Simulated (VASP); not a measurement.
All values below come from PBE GGA, VASP's PBE PAW potentials (set 64) (plane waves; VASP).

VASP ran on this input.

INCAR:
```
SYSTEM = Mg2Sn
PREC = Accurate
ENCUT = 500
EDIFF = 1E-6
NELM = 100
ALGO = Normal
LREAL = .FALSE.
LASPH = .TRUE.
ISMEAR = 1
SIGMA = 0.1
GGA = PE
LMAXMIX = 4
LWAVE = .FALSE.
LCHARG = .FALSE.
IBRION = 2
ISIF = 3
NSW = 40
EDIFFG = -0.02
PSTRESS = 300
```

### KPOINTS
```
Regular mesh
0
G
9 9 9
0 0 0
```

File POSCAR:
```
Mg2Sn
1.0
  0.0000000000   3.0290136338   3.0290136338
  3.0290136338   0.0000000000   3.0290136338
  3.0290136338   3.0290136338   0.0000000000
Mg Sn
2 1
Cartesian
  1.5145068169   1.5145068169   1.5145068169
  4.5435204507   4.5435204507   4.5435204507
  3.0290136338   0.0000000000   3.0290136338
```

POTCAR, in this order: Mg Sn_d (PBE.64 set). Program: vasp_std.

The run wrote:

File OUTCAR:
```
 ion  position               nearest neighbor table
   1  0.250  0.250  0.250-   3 2.62   3 2.62   3 2.62   3 2.62   2 3.03   2 3.03   2 3.03   2 3.03
                             2 3.03   2 3.03
   2  0.750  0.750  0.750-   3 2.62   3 2.62   3 2.62   3 2.62   1 3.03   1 3.03   1 3.03   1 3.03
                             1 3.03   1 3.03
   3  0.000  0.000  0.000-   2 2.62   2 2.62   2 2.62   1 2.62   2 2.62   1 2.62   1 2.62   1 2.62
  LATTYP: Found a face centered cubic cell.
 ALAT       =     6.0580272676
 Subroutine PRICEL returns:
 Original cell was already a primitive cell.
 Subroutine GETGRP returns: Found 48 space group operations
The static configuration has the point symmetry O_h .
The dynamic configuration has the point symmetry O_h .
 Subroutine INISYM returns: Found 48 space group operations
 Subroutine IBZKPT returns following result:
 Found     35 irreducible k-points:

 Following reciprocal coordinates:
            Coordinates               Weight
  0.000000  0.000000  0.000000      1.000000
  0.111111  0.000000  0.000000      8.000000
  0.222222  0.000000  0.000000      8.000000
  0.333333  0.000000  0.000000      8.000000
  0.444444  0.000000  0.000000      8.000000
  0.111111  0.111111  0.000000      6.000000
...
```

OSZICAR:
```
       N       E                     dE             d eps       ncg     rms          rms(c)
DAV:   1     0.977176327539E+02    0.97718E+02   -0.86433E+03   920   0.156E+03
DAV:   2     0.152262735151E+01   -0.96195E+02   -0.94172E+02   935   0.348E+02
DAV:   3    -0.593554160055E+01   -0.74582E+01   -0.71878E+01  1135   0.865E+01
DAV:   4    -0.611133950689E+01   -0.17580E+00   -0.17573E+00  1088   0.148E+01
DAV:   5    -0.611783974099E+01   -0.65002E-02   -0.65001E-02  1247   0.271E+00    0.425E+00
DAV:   6    -0.589705833381E+01    0.22078E+00   -0.15487E-01  1075   0.212E+00    0.250E+00
DAV:   7    -0.581622794368E+01    0.80830E-01   -0.17856E-01  1005   0.362E+00    0.414E-01
DAV:   8    -0.581690765684E+01   -0.67971E-03   -0.83033E-03  1135   0.113E+00    0.165E-01
DAV:   9    -0.581707643044E+01   -0.16877E-03   -0.37397E-04  1080   0.226E-01    0.183E-02
DAV:  10    -0.581707611836E+01    0.31208E-06   -0.15580E-05  1224   0.576E-02    0.523E-03
DAV:  11    -0.581707561037E+01    0.50799E-06   -0.42815E-06   995   0.156E-02
   1 F= 0.45903749E+01 E0= 0.45903365E+01  d E =0.459037E+01
```

### OUTCAR
```
------------------------ aborting loop because EDIFF is reached ----------------------------------------
  FORCE on cell =-STRESS in cart. coord.  units (eV):
  Direction    XX          YY          ZZ          XY          YZ          ZX
  --------------------------------------------------------------------------------------
  Total       10.3902930     10.3902930     10.3902930     -0.0000000     -0.0000000      0.0000000
  in kB      299.5054282    299.5054282    299.5054282     -0.0000000     -0.0000000      0.0000000
  external PRESSURE =      -0.4945718 kB  Pullay stress =     300.0000000 kB
  volume of cell :       55.58
      direct lattice vectors                 reciprocal lattice vectors
     0.000000000  3.029013634  3.029013634    -0.165070238  0.165070238  0.165070238
     3.029013634  0.000000000  3.029013634     0.165070238 -0.165070238  0.165070238
     3.029013634  3.029013634  0.000000000     0.165070238  0.165070238 -0.165070238
  FREE ENERGIE OF THE ION-ELECTRON SYSTEM (eV)
  ---------------------------------------------------
  free  energy   TOTEN  =        -5.8170756104 eV

  energy  without entropy=       -5.8171905821  energy(sigma->0) =       -5.81711393
  enthalpy is  TOTEN    =         4.5903748513 eV   P V=       10.4074504616

 reached required accuracy - stopping structural energy minimisation
```
(Selected blocks of OUTCAR.)

The compound is Mg2Sn in the antifluorite structure. It was relaxed first under an external pressure of 30 GPa.
